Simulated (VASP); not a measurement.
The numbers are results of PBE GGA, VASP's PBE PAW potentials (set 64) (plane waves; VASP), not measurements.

VASP ran on this input.

### INCAR
```
SYSTEM=SrCl2(110) slab
ISMEAR=0   # Gaussian
IDIPOL=3
EDIFFG=-0.03
NELMIN=4
LWAVE=.TRUE.
LMAXMIX=4   # l cut-off of mixed one-centre charges
DIPOL=0.5 0.5 0.5
GGA=PE   # PBE
SIGMA=0.05   # width (eV)
ENCUT=400   # plane-wave cut-off (eV)
ALGO=Normal
IBRION=2   # conjugate gradients
NSW=50   # most ionic steps
ISIF=2   # forces and stress, cell fixed
PREC=Normal
NELM=100   # most electronic steps
EDIFF=1E-5   # SCF stop (eV)
LCHARG=.FALSE.
LREAL=Auto   # projection in real space or not
LDIPOL=.TRUE.
LASPH=.TRUE.
```

### KPOINTS
```
Automatic mesh
0
Gamma
4 3 1
0 0 0
```

**POSCAR**
```
SrCl2(110) slab
1
    4.9768357623     0.0000000000     0.0000000000
    0.0000000000     7.0383091072    -0.0000000000
   -0.0000000000    -0.0000000000    30.0558143996
Sr Cl
6 12
Direct
  0.0000000000   0.0000000000   0.2930170000
  0.5000000000   0.5000000000   0.3758100000
  0.0000000000   0.0000000000   0.4586030000
  0.5000000000   0.5000000000   0.5413970000
  0.0000000000   0.0000000000   0.6241900000
  0.5000000000   0.5000000000   0.7069830000
  0.5000000000   0.2500000000   0.2930170000
  0.0000000000   0.2500000000   0.3758100000
  0.0000000000   0.7500000000   0.3758100000
  0.5000000000   0.7500000000   0.2930170000
  0.5000000000   0.2500000000   0.4586030000
  0.0000000000   0.2500000000   0.5413970000
  0.0000000000   0.7500000000   0.5413970000
  0.5000000000   0.7500000000   0.4586030000
  0.5000000000   0.2500000000   0.6241900000
  0.0000000000   0.2500000000   0.7069830000
  0.0000000000   0.7500000000   0.7069830000
  0.5000000000   0.7500000000   0.6241900000
```

POTCAR, in this order: Sr_sv Cl (PBE.64 set). Program: vasp_std.

### Question
What does the run give for the energy per atom (σ→0), band gap (on the k-mesh)?

### Answer

```json
{
 "energy per atom (σ→0)": "-4200 meV/atom",
 "band gap (on the k-mesh)": "4.59 eV"
}
```

OSZICAR:
```
...
   7 F= -.75593819E+02 E0= -.75593819E+02  d E =-.178347E-01
       N       E                     dE             d eps       ncg     rms          rms(c)
DAV:   1    -0.755929493457E+02    0.87281E-03   -0.74072E-01  1032   0.226E+00    0.442E-01
DAV:   2    -0.755954977004E+02   -0.25484E-02   -0.30573E-02  1170   0.523E-01    0.221E-01
DAV:   3    -0.755954242700E+02    0.73430E-04   -0.91955E-04  1458   0.798E-02    0.135E-01
DAV:   4    -0.755953539541E+02    0.70316E-04   -0.38288E-04  1160   0.546E-02    0.646E-02
DAV:   5    -0.755953616096E+02   -0.76555E-05   -0.70646E-05  1072   0.243E-02
   8 F= -.75595362E+02 E0= -.75595362E+02  d E =-.154296E-02
```

The cell is a thin slab with vacuum, built from SrCl2 (fluorite): (110) face.
